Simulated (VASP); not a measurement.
# BaMg3 (Pm-3m) in VASP: a series of runs

Runs on BaMg3. Level: PBEsol. Tasks: single point.

Everything below comes from runs of VASP 6.6.1. Logs are shortened: lines on timing, memory, paths and dates and some standing lists are left out, and cuts for length are marked.

## 1. The cell of the first run

Symmetry: Pm-3m, No. 221, cubic system. Conventional cell: a = 4.994 Å, b = 4.994 Å, c = 4.994 Å, α = 90.00°, β = 90.00°, γ = 90.00°. Ba (site symmetry m-3m) has 12 Mg at 3.53 Å within 4.6 Å. Within 4.6 Å of Mg (site symmetry 4/mmm) lie 4 Ba at 3.53 Å and 8 Mg at 3.53 Å.

## 2. Single point, PBEsol

Input file INCAR:

```
SYSTEM = BaMg3
ALGO     = Normal         ! electronic algorithm
EDIFF    = 1E-7           ! SCF threshold, eV
ENCUT    = 520            ! plane-wave cutoff, eV
GGA      = PS             ! functional
ISIF     = 2              ! what is computed and relaxed
ISMEAR   = 1              ! smearing method
LASPH    = .True.         ! aspherical terms in the spheres
LCHARG   = .True.         ! write CHGCAR
LELF     = .True.         ! ELF
LREAL    = .False.        ! projectors in reciprocal space
LVHAR    = .True.       
LWAVE    = .False.        ! write WAVECAR
NBANDS   = 16             ! bands
NELM     = 60             ! most SCF steps
PREC     = Accurate       ! precision mode
SIGMA    = 0.05           ! smearing width, eV
```

Input file KPOINTS:

```
k-points
0
Gamma
  5 5 5
  0 0 0
```

Input file POSCAR:

```
BaMg3
1.0
    4.9935190165      0.0000000000      0.0000000000
    0.0000000000      4.9935190165      0.0000000000
    0.0000000000      0.0000000000      4.9935190165
Ba Mg
1 3
Direct
    0.0000000000      0.0000000000      0.0000000000
    0.0000000000      0.5000000000      0.5000000000
    0.5000000000      0.0000000000      0.5000000000
    0.5000000000      0.5000000000      0.0000000000
```

Potentials or basis: VASP PAW PBE potentials, release 64 (Ba_sv, Mg).

On the command line:

```
> cat potpaw_PBE.64/Ba_sv/POTCAR potpaw_PBE.64/Mg/POTCAR > POTCAR
> mpirun -np 1 vasp_std > vasp.out
```

OUTCAR:

```text
SYSTEM = BaMg3
   EDIFF = 1E-7
   ENCUT = 520
   GGA = PS
   ISIF = 2
   ISMEAR = 1
   LASPH = .True.
   LREAL = .False.
   NELM = 60
   PREC = Accurate

 ion  position               nearest neighbor table
   1  0.000  0.000  0.000-   2 3.53   3 3.53   4 3.53   2 3.53   3 3.53   2 3.53   4 3.53   2 3.53
                             3 3.53   4 3.53   3 3.53   4 3.53
   2  0.000  0.500  0.500-   1 3.53   3 3.53   4 3.53   1 3.53   4 3.53   1 3.53   3 3.53   1 3.53
                             3 3.53   4 3.53   4 3.53   3 3.53
   3  0.500  0.000  0.500-   1 3.53   2 3.53   4 3.53   1 3.53   4 3.53   2 3.53   4 3.53   4 3.53
                             1 3.53   2 3.53   1 3.53   2 3.53
   4  0.500  0.500  0.000-   1 3.53   2 3.53   3 3.53   2 3.53   3 3.53   1 3.53   3 3.53   3 3.53
                             1 3.53   2 3.53   2 3.53   1 3.53

  LATTYP: Found a simple cubic cell.
 ALAT       =     4.9935190165

  Lattice vectors:

 A1 = (   4.9935190165,   0.0000000000,   0.0000000000)
 A2 = (   0.0000000000,   4.9935190165,   0.0000000000)
 A3 = (   0.0000000000,   0.0000000000,   4.9935190165)

Analysis of symmetry for initial positions (statically):
=====================================================================
 Subroutine PRICEL returns:
 Original cell was already a primitive cell.

 Routine SETGRP: Setting up the symmetry group for a
 simple cubic supercell.

 Subroutine GETGRP returns: Found 48 space group operations
 (whereof 48 operations were pure point group operations)
 out of a pool of 48 trial point group operations.

The static configuration has the point symmetry O_h .

Analysis of symmetry for dynamics (positions and initial velocities):
=====================================================================
 Subroutine PRICEL returns:
 Original cell was already a primitive cell.

 Routine SETGRP: Setting up the symmetry group for a
 simple cubic supercell.

 Subroutine GETGRP returns: Found 48 space group operations
 (whereof 48 operations were pure point group operations)
 out of a pool of 48 trial point group operations.

The dynamic configuration has the point symmetry O_h .

 Subroutine INISYM returns: Found 48 space group operations
 (whereof 48 operations are pure point group operations),
 and found     1 'primitive' translations

[... 83 lines left out ...]
   EDIFF  = 0.1E-06   stopping-criterion for ELM
   LREAL  =      F    real-space projection
   EDIFFG = 0.1E-05   stopping-criterion for IOM
   NSW    =      0    number of steps for IOM
   IBRION =     -1    ionic relax: 0-MD 1-quasi-New 2-CG
   NFREE  =      0    steps in history (QN), initial steepest desc. (CG)
   ISIF   =      2    stress and relaxation
   ISYM   =      2    0-nonsym 1-usesym 2-fastsym
   POTIM  = 0.5000    time-step for ionic-motion
   TEBEG  =    0.0;   TEEND  =   0.0 temperature during run
   PSTRESS=    0.0 pullay stress
   NELECT =      16.0000    total number of electrons
   NUPDOWN=      -1.0000    fix difference up-down
   EMIN   =  10.00;   EMAX   =-10.00  energy-range for DOS
   EFERMI =   0.00;   METHOD = LEGACY
   ISMEAR =     1;   SIGMA  =   0.05  broadening in eV -4-tet -1-fermi 0-gaus
   EFERMI_NEDOS =   21; number of points for ismear=-14 and -15
   IALGO  =     38    algorithm
   IMIX   =      4    mixing-type and parameters
     AMIX     =   0.40;   BMIX     =  1.00
     AMIX_MAG =   1.60;   BMIX_MAG =  1.00
  volume/ion in A,a.u.               =      31.13       210.07
  Fermi-wavevector in a.u.,A,eV,Ry     =   0.826117  1.561134  9.285554  0.682469
  Thomas-Fermi vector in A             =   1.938093
   LORBIT       =      0    0 simple, 1 ext, 2 COOP (PROOUT), +10 PAW based schemes
   GGA     = PS    functional components
   LHFCALC =     F    Hartree Fock is set to
   AEXX    =    0.0000 exact exchange contribution
   IVDW    =     0    specifies the selected vdW correction
   LEPSILON=     F    determine dielectric tensor
   LRPA    =     F    only Hartree local field effects (RPA)
 non-spin polarized calculation
 Methfessel and Paxton  Order N= 1 SIGMA  =   0.05
  energy-cutoff  :      520.00
  volume of cell :      124.51
 maximum number of plane-waves:      3407
 NGX is ok and might be reduce to    40
   NGX = 19   NGY = 19   NGZ = 19

 number of electron      16.0000001 magnetization

 Free energy of the ion-electron system (eV)
  ---------------------------------------------------
  ext. energy  EPLUGINS =         0.00000000
  ---------------------------------------------------
  free energy    TOTEN  =        -6.98763917 eV

  energy without entropy =       -6.98432397  energy(sigma->0) =       -6.98653410

 E-fermi :   2.1122     XC(G=0):  -8.3032

 val. band max:        2.1069540817   @ k =   0.4000   0.2000   0.2000
 cond. band min:       2.1345173325   @ k =   0.4000   0.4000   0.2000
 fundamental gap:      0.0275632507
 Fermi energy:         2.1122167974

 k-point     1 :       0.0000    0.0000    0.0000
  band No.  band energies     occupation
      1     -25.6720      2.00000
      2     -10.9607      2.00000
      3     -10.9607      2.00000
      4     -10.9607      2.00000
      5      -3.2075      2.00000
      6       1.1492      2.00000
[... 167 lines left out ...]
      3     -11.0505      2.00000
      4     -11.0505      2.00000
      5      -0.6912      2.00000
      6       0.0379      2.00000
[... 8 lines left out ...]
     15       7.8029      0.00000
     16       7.8029      0.00000

------------------------ aborting loop because EDIFF is reached ----------------------------------------

  FORCE on cell =-STRESS in cart. coord.  units (eV):
  Direction    XX          YY          ZZ          XY          YZ          ZX
  --------------------------------------------------------------------------------------
  -------------------------------------------------------------------------------------
  Total        0.3882056      0.3882056      0.3882056     -0.0000000     -0.0000000      0.0000000
  in kB        4.9951925      4.9951925      4.9951925     -0.0000000     -0.0000000      0.0000000
  external PRESSURE =       4.9951925 kB  Pullay stress =       0.0000000 kB

 VOLUME and BASIS-vectors are now :
 -----------------------------------------------------------------------------
  energy-cutoff  :      520.00
  volume of cell :      124.51
      direct lattice vectors                 reciprocal lattice vectors
     4.993519016  0.000000000  0.000000000     0.200259576  0.000000000  0.000000000
     0.000000000  4.993519016  0.000000000     0.000000000  0.200259576  0.000000000
     0.000000000  0.000000000  4.993519016     0.000000000  0.000000000  0.200259576

 POSITION                                       TOTAL-FORCE (eV/Angst)
 -----------------------------------------------------------------------------------
      0.00000      0.00000      0.00000         0.000000      0.000000      0.000000
      0.00000      2.49676      2.49676         0.000000      0.000000      0.000000
      2.49676      0.00000      2.49676         0.000000      0.000000      0.000000
      2.49676      2.49676      0.00000         0.000000      0.000000      0.000000
 -----------------------------------------------------------------------------------
    total drift:                               -0.000000      0.000000      0.000000

  FREE ENERGIE OF THE ION-ELECTRON SYSTEM (eV)
  ---------------------------------------------------
  free  energy   TOTEN  =        -6.9876391651 eV

  energy  without entropy=       -6.9843239718  energy(sigma->0) =       -6.98653410
```

stdout:

```text
POSCAR found type information on POSCAR BaMg
 POSCAR found :  2 types and       4 ions
 scaLAPACK will be used
 -----------------------------------------------------------------------------
|                                                                             |
|                                                                             |
|     You enforced a specific xc type in the INCAR file but a different       |
|     I HOPE YOU KNOW WHAT YOU ARE DOING!                                     |
|                                                                             |
 -----------------------------------------------------------------------------

 LDA part: xc-table for (Slater+PW92), standard interpolation
 POSCAR, INCAR and KPOINTS ok, starting setup
 FFT: planning ... GRIDC
 FFT: planning ... GRID_SOFT
 FFT: planning ... GRID
 WAVECAR not read
 entering main loop
```

It took 25 s on 1 thread of AMD EPYC 9R45 (Zen 5), shared host; peak memory 0.2 GiB.

What came out:

```
Free energy            : -6.9876 eV
Pressure               : 0.5 GPa
Band gap on the k mesh : zero (band 8 reaches 2.80 eV, above the bottom of band 9 at 2.08 eV)
```

Caveat: the PAW data sets were made with another functional, which shifts forces and pressure a little; spin-orbit coupling is left out, which moves the levels of the heavy elements.

## 3. Single point, PBEsol

This run uses another cell than the first one, of 31.76 Å³/atom, 1.020 times its volume.

Input file INCAR:

```
SYSTEM = BaMg3
PREC     = Accurate       ! precision mode
ENCUT    = 520            ! plane-wave cutoff, eV
EDIFF    = 1E-6           ! SCF threshold, eV
ISMEAR   = 1              ! smearing method
SIGMA    = 0.05           ! smearing width, eV
LREAL    = .False.        ! projectors in reciprocal space
LASPH    = .True.         ! aspherical terms in the spheres
NELM     = 100            ! most SCF steps
ALGO     = Normal         ! electronic algorithm
ISIF     = 2              ! what is computed and relaxed
LWAVE    = .False.        ! write WAVECAR
LCHARG   = .False.        ! write CHGCAR
GGA      = PS             ! functional
NBANDS   = 16             ! bands
```

Input file KPOINTS:

```
Automatic mesh
0
Gamma
  5 5 5
  0 0 0
```

Input file POSCAR:

```
BaMg3
1.0
    5.0272600333      0.0000000000      0.0000000000
    0.0000000000      5.0272600333      0.0000000000
    0.0000000000      0.0000000000      5.0272600333
Ba Mg
1 3
Direct
    0.0000000000      0.0000000000      0.0000000000
    0.0000000000      0.5000000000      0.5000000000
    0.5000000000      0.0000000000      0.5000000000
    0.5000000000      0.5000000000      0.0000000000
```

Potentials or basis: VASP PAW PBE potentials, release 64 (Ba_sv, Mg).

On the command line:

```
> cat potpaw_PBE.64/Ba_sv/POTCAR potpaw_PBE.64/Mg/POTCAR > POTCAR
> mpirun -np 1 vasp_std > vasp.out
```

Run time: 19 s. Hardware: 1 thread of AMD EPYC 9R45 (Zen 5), shared host; peak memory 0.2 GiB.

Results (log left out):

```
Free energy            : -6.9918 eV
Pressure               : 0.0 GPa
Band gap on the k mesh : zero (band 8 reaches 2.70 eV, above the bottom of band 9 at 1.99 eV)
```

Levels at points of the mesh, in eV from the Fermi level:
```csv
k point,band 5,band 6,band 7,band 8,band 9,band 10,band 11,band 12
"(0.00, 0.00, 0.00)",-5.27,-0.95,-0.95,0.67,0.67,0.67,2.44,2.44
```

Caveat: the PAW data sets were made with another functional, which shifts forces and pressure a little; spin-orbit coupling is left out, which moves the levels of the heavy elements.
